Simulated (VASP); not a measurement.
Input:

```
CELL_PARAMETERS angstrom
     -1.78266     1.71410     1.78266
      1.78266    -1.71410     1.78266
      1.78266     1.71410    -1.78266
ATOMIC_POSITIONS crystal
  Li 0.00000 0.00000 0.00000
```

Computed with PBE GGA, VASP's PBE PAW potentials (set 64) (plane waves; VASP). Settings: 600 eV cut-off, 14×14×14 Γ-centred mesh, first-order Methfessel-Paxton smearing of 0.10 eV, potentials Li_sv.

Problem. Give the stress tensor in GPa (positive for a compressed cell).

Solution. 
```
-0.93   0.00   0.00
 0.00  -1.09   0.00
 0.00   0.00  -0.93
```
The pressure is its mean diagonal, -0.98 GPa.

The compound is Li in the bcc structure. This cell was strained or had an atom moved on purpose.
